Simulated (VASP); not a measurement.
# BePd (F-43m) in VASP: a series of runs

The runs below take BePd through single point, with PBE.

Program: VASP 6.6.1. These are calculated values, not measurements. Logs are shortened: lines on timing, memory, paths and dates and some standing lists are left out, and cuts for length are marked.

## 1. The cell of the first run

The structure is cubic, space group F-43m (No. 216). The conventional cell has a = 4.718 Å, b = 4.718 Å, c = 4.718 Å, α = 90.00°, β = 90.00°, γ = 90.00°. Be (site symmetry -43m) has 4 Pd at 2.04 Å within 2.7 Å. Pd (site symmetry -43m) has 4 Be at 2.04 Å within 2.7 Å.

## 2. Single point, PBE

The input, INCAR:

```
SYSTEM = BePd
PREC     = Accurate       ! precision mode
ENCUT    = 600            ! plane-wave cutoff, eV
EDIFF    = 1E-6           ! SCF threshold, eV
ISMEAR   = 0              ! smearing method
SIGMA    = 0.1            ! smearing width, eV
LREAL    = .False.        ! projectors in reciprocal space
LASPH    = .True.         ! aspherical terms in the spheres
NELM     = 120            ! most SCF steps
ALGO     = Normal         ! electronic algorithm
ISIF     = 2              ! what is computed and relaxed
LWAVE    = .False.        ! write WAVECAR
LCHARG   = .True.         ! write CHGCAR
GGA      = PE             ! functional
LELF     = .True.         ! ELF
LVHAR    = .True.       
NBANDS   = 13             ! bands
GGA_COMPAT= .False.
```

The input, KPOINTS:

```
Automatic mesh
0
Gamma
  8 8 8
  0 0 0
```

The input, POSCAR:

```
BePd
1.0
    0.0000000000      2.3590827753      2.3590827753
    2.3590827753      0.0000000000      2.3590827753
    2.3590827753      2.3590827753      0.0000000000
Be Pd
1 1
Direct
    0.0000000000      0.0000000000      0.0000000000
    0.2500000000      0.2500000000      0.2500000000
```

Potentials or basis: VASP PAW PBE potentials, release 64 (Be, Pd).

Launch:

```console
cat potpaw_PBE.64/Be/POTCAR potpaw_PBE.64/Pd/POTCAR > POTCAR
mpirun -np 1 vasp_std > vasp.out
```

OUTCAR:

```text
SYSTEM = BePd
   PREC = Accurate
   ENCUT = 600
   EDIFF = 1E-6
   ISMEAR = 0
   LREAL = .False.
   LASPH = .True.
   NELM = 120
   ISIF = 2
   GGA = PE

 ion  position               nearest neighbor table
   1  0.000  0.000  0.000-   2 2.04   2 2.04   2 2.04   2 2.04
   2  0.250  0.250  0.250-   1 2.04   1 2.04   1 2.04   1 2.04

  LATTYP: Found a face centered cubic cell.
 ALAT       =     4.7181655506

  Lattice vectors:

 A1 = (   0.0000000000,   2.3590827753,   2.3590827753)
 A2 = (   2.3590827753,   0.0000000000,   2.3590827753)
 A3 = (   2.3590827753,   2.3590827753,   0.0000000000)

Analysis of symmetry for initial positions (statically):
=====================================================================
 Subroutine PRICEL returns:
 Original cell was already a primitive cell.

 Routine SETGRP: Setting up the symmetry group for a
 face centered cubic supercell.

 Subroutine GETGRP returns: Found 24 space group operations
 (whereof 24 operations were pure point group operations)
 out of a pool of 48 trial point group operations.

The static configuration has the point symmetry T_d .

Analysis of symmetry for dynamics (positions and initial velocities):
=====================================================================
 Subroutine PRICEL returns:
 Original cell was already a primitive cell.

 Routine SETGRP: Setting up the symmetry group for a
 face centered cubic supercell.

 Subroutine GETGRP returns: Found 24 space group operations
 (whereof 24 operations were pure point group operations)
 out of a pool of 48 trial point group operations.

The dynamic configuration has the point symmetry T_d .

 Subroutine INISYM returns: Found 24 space group operations
 (whereof 24 operations are pure point group operations),
 and found     1 'primitive' translations

----------------------------------------------------------------------------------------

                                     Primitive cell

  volume of cell :      26.2579

  direct lattice vectors                    reciprocal lattice vectors
     0.000000000  2.359082775  2.359082775    -0.211946781  0.211946781  0.211946781
     2.359082775  0.000000000  2.359082775     0.211946781 -0.211946781  0.211946781
     2.359082775  2.359082775  0.000000000     0.211946781  0.211946781 -0.211946781

  length of vectors
     3.336246856  3.336246856  3.336246856     0.367102593  0.367102593  0.367102593

  position of ions in fractional coordinates (direct lattice)
     0.000000000  0.000000000  0.000000000
     0.250000000  0.250000000  0.250000000

  ion indices of the primitive-cell ions
   primitive index   ion index
                 1           1
                 2           2

----------------------------------------------------------------------------------------

 KPOINTS: Automatic mesh

Automatic generation of k-mesh.
 Grid dimensions read from file:
 generate k-points for:    8    8    8

 Generating k-lattice:

  Cartesian coordinates                     Fractional coordinates (reciprocal lattice)
    -0.026493348  0.026493348  0.026493348     0.125000000  0.000000000  0.000000000
     0.026493348 -0.026493348  0.026493348     0.000000000  0.125000000  0.000000000
     0.026493348  0.026493348 -0.026493348     0.000000000  0.000000000  0.125000000

  Length of vectors
     0.045887824  0.045887824  0.045887824

  Shift w.r.t. Gamma in fractional coordinates (k-lattice)
     0.000000000  0.000000000  0.000000000

 Subroutine IBZKPT returns following result:
 ===========================================

 Found     29 irreducible k-points:

 Following reciprocal coordinates:
            Coordinates               Weight
  0.000000  0.000000  0.000000      1.000000
  0.125000  0.000000  0.000000      8.000000
  0.250000  0.000000  0.000000      8.000000
  0.375000  0.000000  0.000000      8.000000
  0.500000  0.000000  0.000000      4.000000
  0.125000  0.125000  0.000000      6.000000
[... 16 lines left out ...]
  0.500000  0.250000  0.125000     48.000000
 -0.375000  0.250000  0.125000     24.000000
 [... further k-points ...]
   k-points           NKPTS =     29   k-points in BZ     NKDIM =     29   number of bands    NBANDS=     13
   number of dos      NEDOS =    301   number of ions     NIONS =      2
   total plane-waves  NPLWV =  21952
   dimension x,y,z NGX =    28 NGY =   28 NGZ =   28
   dimension x,y,z NGXF=    56 NGYF=   56 NGZF=   56
   ions per type =               1   1
   NGX,Y,Z   is equivalent  to a cutoff of  13.95, 13.95, 13.95 a.u.
   NGXF,Y,Z  is equivalent  to a cutoff of  27.90, 27.90, 27.90 a.u.
 SYSTEM =  BePd
   PREC   = accura    normal or accurate (medium, high low for compatibility)
   ISTART =      0    job   : 0-new  1-cont  2-samecut
   ICHARG =      2    charge: 1-file 2-atom 10-const
   ISPIN  =      1    spin polarized calculation?
   LNONCOLLINEAR =      F non collinear calculations
   LSORBIT =      F    spin-orbit coupling
   LASPH  =      T    aspherical Exc in radial PAW
   ENCUT  =  600.0 eV  44.10 Ry    6.64 a.u.   6.66  6.66  6.66*2*pi/ulx,y,z
   NELM   =    120;   NELMIN=  2; NELMDL= -5     # of ELM steps
   EDIFF  = 0.1E-05   stopping-criterion for ELM
   LREAL  =      F    real-space projection
   EDIFFG = 0.1E-04   stopping-criterion for IOM
   NSW    =      0    number of steps for IOM
   IBRION =     -1    ionic relax: 0-MD 1-quasi-New 2-CG
   NFREE  =      0    steps in history (QN), initial steepest desc. (CG)
   ISIF   =      2    stress and relaxation
   ISYM   =      2    0-nonsym 1-usesym 2-fastsym
   POTIM  = 0.5000    time-step for ionic-motion
   TEBEG  =    0.0;   TEEND  =   0.0 temperature during run
   PSTRESS=    0.0 pullay stress
   NELECT =      12.0000    total number of electrons
   NUPDOWN=      -1.0000    fix difference up-down
   EMIN   =  10.00;   EMAX   =-10.00  energy-range for DOS
   EFERMI =   0.00;   METHOD = LEGACY
   ISMEAR =     0;   SIGMA  =   0.10  broadening in eV -4-tet -1-fermi 0-gaus
   EFERMI_NEDOS =   21; number of points for ismear=-14 and -15
   IALGO  =     38    algorithm
   IMIX   =      4    mixing-type and parameters
     AMIX     =   0.40;   BMIX     =  1.00
     AMIX_MAG =   1.60;   BMIX_MAG =  1.00
  volume/ion in A,a.u.               =      13.13        88.60
  Fermi-wavevector in a.u.,A,eV,Ry     =   1.261001  2.382946 21.634941  1.590123
  Thomas-Fermi vector in A             =   2.394482
   LORBIT       =      0    0 simple, 1 ext, 2 COOP (PROOUT), +10 PAW based schemes
   GGA     = PE    functional components
   LHFCALC =     F    Hartree Fock is set to
   AEXX    =    0.0000 exact exchange contribution
   IVDW    =     0    specifies the selected vdW correction
   LEPSILON=     F    determine dielectric tensor
   LRPA    =     F    only Hartree local field effects (RPA)
 non-spin polarized calculation
 Gauss-broadening in eV      SIGMA  =   0.10
  energy-cutoff  :      600.00
  volume of cell :       26.26
 maximum number of plane-waves:       893
   NGX = 13   NGY = 13   NGZ = 13

 number of electron      12.0000000 magnetization

 Free energy of the ion-electron system (eV)
  ---------------------------------------------------
  ext. energy  EPLUGINS =         0.00000000
  ---------------------------------------------------
  free energy    TOTEN  =        -8.15111573 eV

  energy without entropy =       -8.14672537  energy(sigma->0) =       -8.14892055

 E-fermi :   7.3003     XC(G=0): -11.2956

 val. band max:        7.1073284078   @ k =   0.5000   0.0000   0.0000
 cond. band min:       7.3218572762   @ k =  -0.3750   0.5000   0.1250
 fundamental gap:      0.2145288684
 Fermi energy:         7.3002535166

 k-point     1 :       0.0000    0.0000    0.0000
  band No.  band energies     occupation
      1      -0.6122      2.00000
      2       2.4941      2.00000
      3       2.4941      2.00000
      4       2.4941      2.00000
      5       4.1688      2.00000
      6       4.1688      2.00000
      7      17.4613      0.00000
      8      17.4613      0.00000
      9      17.4613      0.00000
     10      20.1366      0.00000
     11      20.5743      0.00000
     12      20.5743      0.00000
     13      20.5743      0.00000

 k-point     2 :       0.1250    0.0000    0.0000
  band No.  band energies     occupation
      1      -0.2994      2.00000
      2       2.4855      2.00000
      3       2.5950      2.00000
      4       2.5950      2.00000
      5       4.1372      2.00000
      6       4.1372      2.00000
      7      15.6311      0.00000
      8      16.9743      0.00000
      9      16.9743      0.00000
     10      19.9052      0.00000
     11      20.6436      0.00000
     12      21.0393      0.00000
     13      21.0393      0.00000

 k-point     3 :       0.2500    0.0000    0.0000
  band No.  band energies     occupation
      1       0.5332      2.00000
      2       2.5725      2.00000
      3       2.7759      2.00000
      4       2.7759      2.00000
      5       4.1669      2.00000
      6       4.1669      2.00000
      7      12.2562      0.00000
      8      15.9281      0.00000
      9      15.9281      0.00000
     10      19.1514      0.00000
     11      21.5662      0.00000
     12      21.5682      0.00000
     13      21.5682      0.00000
[... 305 lines left out ...]
 k-point    23 :       0.5000    0.2500    0.1250
  band No.  band energies     occupation
      1       1.8852      2.00000
      2       2.5619      2.00000
      3       2.8421      2.00000
      4       3.4462      2.00000
      5       4.2740      2.00000
      6       5.2035      2.00000
      7       9.2509      0.00000
      8      12.0061      0.00000
      9      13.7414      0.00000
     10      18.5890      0.00000
     11      21.3712      0.00000
     12      23.0896      0.00000
     13      24.1917      0.00000

 k-point    24 :      -0.3750    0.2500    0.1250
  band No.  band energies     occupation
      1       2.0252      2.00000
      2       2.5683      2.00000
      3       3.1172      2.00000
      4       3.5542      2.00000
      5       4.3960      2.00000
      6       6.2204      2.00000
      7       7.3285      0.68906
      8      12.0911      0.00000
      9      12.8575      0.00000
     10      18.4145      0.00000
     11      21.9501      0.00000
     12      23.3049      0.00000
     13      24.4254      0.00000

 [... further k-points ...]

------------------------ aborting loop because EDIFF is reached ----------------------------------------

  FORCE on cell =-STRESS in cart. coord.  units (eV):
  Direction    XX          YY          ZZ          XY          YZ          ZX
  --------------------------------------------------------------------------------------
  -------------------------------------------------------------------------------------
  Total        3.3307389      3.3307389      3.3307389      0.0000000     -0.0000000     -0.0000000
  in kB      203.2317873    203.2317873    203.2317873      0.0000000     -0.0000000     -0.0000000
  external PRESSURE =     203.2317873 kB  Pullay stress =       0.0000000 kB

 VOLUME and BASIS-vectors are now :
 -----------------------------------------------------------------------------
  energy-cutoff  :      600.00
  volume of cell :       26.26
      direct lattice vectors                 reciprocal lattice vectors
     0.000000000  2.359082775  2.359082775    -0.211946781  0.211946781  0.211946781
     2.359082775  0.000000000  2.359082775     0.211946781 -0.211946781  0.211946781
     2.359082775  2.359082775  0.000000000     0.211946781  0.211946781 -0.211946781

 POSITION                                       TOTAL-FORCE (eV/Angst)
 -----------------------------------------------------------------------------------
      0.00000      0.00000      0.00000         0.000000      0.000000      0.000000
      1.17954      1.17954      1.17954        -0.000000     -0.000000     -0.000000
 -----------------------------------------------------------------------------------
    total drift:                               -0.000000     -0.000000     -0.000000

  FREE ENERGIE OF THE ION-ELECTRON SYSTEM (eV)
  ---------------------------------------------------
  free  energy   TOTEN  =        -8.1511157250 eV

  energy  without entropy=       -8.1467253696  energy(sigma->0) =       -8.14892055
```

It took 9.2 s on 1 thread of AMD EPYC 7R13 (Zen 3), shared host; peak memory 0.12 GiB.

Results:

- Free energy: -8.1511 eV
- Pressure: 20.3 GPa
- Band gap on the k mesh: zero (bands 6 and 7 overlap by 0.58 eV)

Caveat: the cell stands under pressure.

## 3. Single point, PBE

This run uses another cell than the first one, of 14.09 Å³/atom.

The input, INCAR:

```
PREC     = Accurate       # precision mode
ENCUT    = 600            # plane-wave cutoff, eV
EDIFF    = 1E-6           # SCF threshold, eV
ISMEAR   = 0              # smearing method
SIGMA    = 0.1            # smearing width, eV
LREAL    = False          # projectors in reciprocal space
LASPH    = True           # aspherical terms in the spheres
NELM     = 120            # most SCF steps
ALGO     = Normal         # electronic algorithm
ISIF     = 2              # what is computed and relaxed
LWAVE    = False          # write WAVECAR
LCHARG   = True           # write CHGCAR
GGA      = PE             # functional
LELF     = True           # ELF
LVHAR    = True         
NBANDS   = 13             # bands
GGA_COMPAT= False
```

The input, KPOINTS:

```
Automatic mesh
0
Gamma
  8 8 8
```

The input, POSCAR:

```
BePd
1.0
    0.0000000000      2.4154819863      2.4154819863
    2.4154819863      0.0000000000      2.4154819863
    2.4154819863      2.4154819863      0.0000000000
Be Pd
1 1
Direct
    0.0000000000      0.0000000000      0.0000000000
    0.2500000000      0.2500000000      0.2500000000
```

Potentials or basis: VASP PAW PBE potentials, release 64 (Be, Pd).

Launch:

```console
cat potpaw_PBE.64/Be/POTCAR potpaw_PBE.64/Pd/POTCAR > POTCAR
mpirun -np 1 vasp_std > vasp.out
```

OUTCAR:

```text
PREC = Accurate
   ENCUT = 600
   EDIFF = 1E-6
   ISMEAR = 0
   LREAL = False
   LASPH = True
   NELM = 120
   ISIF = 2
   GGA = PE

 ion  position               nearest neighbor table
   1  0.000  0.000  0.000-   2 2.09   2 2.09   2 2.09   2 2.09
   2  0.250  0.250  0.250-   1 2.09   1 2.09   1 2.09   1 2.09

  LATTYP: Found a face centered cubic cell.
 ALAT       =     4.8309639726

  Lattice vectors:

 A1 = (   0.0000000000,   2.4154819863,   2.4154819863)
[... 569 lines left out ...]

------------------------ aborting loop because EDIFF is reached ----------------------------------------

  FORCE on cell =-STRESS in cart. coord.  units (eV):
  Direction    XX          YY          ZZ          XY          YZ          ZX
  --------------------------------------------------------------------------------------
  -------------------------------------------------------------------------------------
  Total        1.7998758      1.7998758      1.7998758      0.0000000      0.0000000      0.0000000
  in kB      102.3084987    102.3084987    102.3084987      0.0000000      0.0000000      0.0000000
  external PRESSURE =     102.3084987 kB  Pullay stress =       0.0000000 kB

 VOLUME and BASIS-vectors are now :
 -----------------------------------------------------------------------------
  energy-cutoff  :      600.00
  volume of cell :       28.19
      direct lattice vectors                 reciprocal lattice vectors
     0.000000000  2.415481986  2.415481986    -0.206998025  0.206998025  0.206998025
     2.415481986  0.000000000  2.415481986     0.206998025 -0.206998025  0.206998025
     2.415481986  2.415481986  0.000000000     0.206998025  0.206998025 -0.206998025

 POSITION                                       TOTAL-FORCE (eV/Angst)
 -----------------------------------------------------------------------------------
      0.00000      0.00000      0.00000         0.000000     -0.000000     -0.000000
      1.20774      1.20774      1.20774        -0.000000      0.000000      0.000000
 -----------------------------------------------------------------------------------
    total drift:                               -0.000000     -0.000000     -0.000000

  FREE ENERGIE OF THE ION-ELECTRON SYSTEM (eV)
  ---------------------------------------------------
  free  energy   TOTEN  =        -8.3322601508 eV

  energy  without entropy=       -8.3278851242  energy(sigma->0) =       -8.33007264
```

Wall time 9.8 s (1 thread of AMD EPYC 7R13 (Zen 3), shared host); peak memory 0.13 GiB.

Results:

```
Free energy            : -8.3323 eV
Pressure               : 10.2 GPa
Band gap on the k mesh : zero (bands 6 and 7 overlap by 0.59 eV)
```

Levels at points of the mesh, in eV from the Fermi level:
```tsv
k point	band 4	band 5	band 6	band 7	band 8	band 9
(0.00, 0.00, 0.00)	-4.41	-2.88	-2.88	9.73	9.73	9.73
(0.50, 0.00, 0.00)	-2.61	-2.55	-2.55	-0.24	6.86	6.86
(0.50, 0.50, 0.00)	-2.77	-2.37	-0.60	1.01	3.03	3.03
```

Caveat: the cell stands under pressure.

## 4. Single point, PBE

This run uses another cell than the first one, of 14.73 Å³/atom.

The input, INCAR:

```
SYSTEM = BePd
PREC = Accurate
ENCUT = 600
EDIFF = 1E-6
ISMEAR = 0
SIGMA = 0.1
LREAL = .False.
LASPH = .True.
NELM = 120
ALGO = Normal
ISIF = 2
LWAVE = .False.
LCHARG = .True.
GGA = PE
LELF = .True.
LVHAR = .True.
NBANDS = 13
GGA_COMPAT = .False.
```

The input, KPOINTS:

```
Automatic mesh
0
Gamma
  8 8 8
  0 0 0
```

The input, POSCAR:

```
BePd
1.0
    0.0000000000      2.4512497707      2.4512497707
    2.4512497707      0.0000000000      2.4512497707
    2.4512497707      2.4512497707      0.0000000000
Be Pd
1 1
Direct
    0.0000000000      0.0000000000      0.0000000000
    0.2500000000      0.2500000000      0.2500000000
```

Launch:

```console
cat potpaw_PBE.64/Be/POTCAR potpaw_PBE.64/Pd/POTCAR > POTCAR
mpirun -np 1 vasp_std > vasp.out
```

Run time: 9.8 s. Hardware: 1 thread of AMD EPYC 7R13 (Zen 3), shared host; peak memory 0.13 GiB.

The run converged. Its results:

```
Free energy            : -8.3931 eV
Pressure               : 5.2 GPa
Band gap on the k mesh : zero (bands 6 and 7 overlap by 0.59 eV)
```

Levels at points of the mesh, in eV from the Fermi level:
```csv
k point,band 4,band 5,band 6,band 7,band 8,band 9
"(0.00, 0.00, 0.00)",-4.17,-2.73,-2.73,9.46,9.46,9.46
"(0.50, 0.00, 0.00)",-2.43,-2.42,-2.42,-0.26,6.70,6.70
"(0.50, 0.50, 0.00)",-2.65,-2.26,-0.53,0.94,3.03,3.03
```

Caveat: the cell stands under pressure.

## 5. The runs side by side

```csv
cell,gap on the mesh (eV),pressure (GPa)
"a = 3.336 Å, angles 60.0°, 2 atoms",none,20.3
"a = 3.416 Å, angles 60.0°, 2 atoms",none,10.2
"a = 3.467 Å, angles 60.0°, 2 atoms",none,5.2
```

Alike in all rows: task single point; level PBE; potentials or basis VASP PAW PBE potentials, release 64 (Be, Pd); no spin polarisation; k mesh 8 × 8 × 8; cutoff (eV) 600; smearing gaussian 0.1 eV.

Caveats: the cell stands under pressure.

Absolute energies hang on the potentials; compare differences alone.

The gap in the log of VASP goes by the Fermi energy; the results here count the filled bands.